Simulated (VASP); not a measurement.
Here is the system:

```
CELL_PARAMETERS angstrom
      1.54592    -2.67762     0.00000
      1.54592     2.67762     0.00000
      0.00000     0.00000     4.95145
ATOMIC_POSITIONS crystal
  Al 0.66667 0.33333 0.50007
  Al 0.33333 0.66667 0.00007
  N  0.66667 0.33333 0.88193
  N  0.33333 0.66667 0.38193
```

Computed with LDA (Ceperley-Alder, Perdew-Zunger), VASP's LDA PAW potentials (set 64) (plane waves; VASP). Settings: 600 eV cut-off, 12×12×6 Γ-centred mesh, Gaussian smearing of 0.050 eV, potentials Al N.

Each row applies one change to this cell, which was relaxed at other settings and keeps the small stress of the first row; at a fixed cut-off the stress holds a Pulay part, so it need not integrate to ΔE exactly. Stress is in GPa, positive when the cell is compressed; gaps are those on the k-mesh, and 0.00 means metallic.

| change | ΔE (meV/atom) | σxx | σyy | σzz | largest shear component, with its sign (GPa) | gap (eV) |
|---|---|---|---|---|---|---|
| none | 0.0 | -0.17 | -0.17 | -0.32 | 0.00 | 4.39 |
| atom 4 (N) moved by 0.020 Å along x | 0.8 | -0.12 | -0.15 | -0.31 | 0.87 | 4.39 |
| atom 4 (N) moved by -0.020 Å along x | 0.8 | -0.12 | -0.15 | -0.31 | -0.87 | 4.39 |
| atom 4 (N) moved by 0.040 Å along x | 3.3 | 0.03 | -0.08 | -0.29 | 1.74 | 4.39 |
| atom 4 (N) moved by -0.040 Å along x | 3.3 | 0.03 | -0.08 | -0.29 | -1.74 | 4.39 |
| atom 4 (N) moved by 0.070 Å along x | 10.1 | 0.46 | 0.12 | -0.21 | 3.07 | 4.37 |
| atom 4 (N) moved by -0.070 Å along x | 10.1 | 0.46 | 0.12 | -0.21 | -3.07 | 4.37 |
| atom 4 (N) moved by 0.100 Å along x | 20.8 | 1.11 | 0.44 | -0.10 | 4.43 | 4.34 |
| atom 4 (N) moved by -0.100 Å along x | 20.8 | 1.11 | 0.44 | -0.10 | -4.43 | 4.34 |
| atom 4 (N) moved by 0.140 Å along x | 41.0 | 2.34 | 1.06 | 0.14 | 6.33 | 4.30 |
| atom 4 (N) moved by -0.140 Å along x | 41.0 | 2.34 | 1.06 | 0.14 | -6.33 | 4.30 |
| atom 4 (N) moved by 0.180 Å along x | 68.6 | 3.96 | 1.91 | 0.48 | 8.36 | 4.24 |
| atom 4 (N) moved by -0.180 Å along x | 68.6 | 3.96 | 1.91 | 0.48 | -8.36 | 4.24 |

Failed runs are left out, and for metals the shear rows, which the mesh's noise covers.

The compound is AlN in the wurtzite structure.
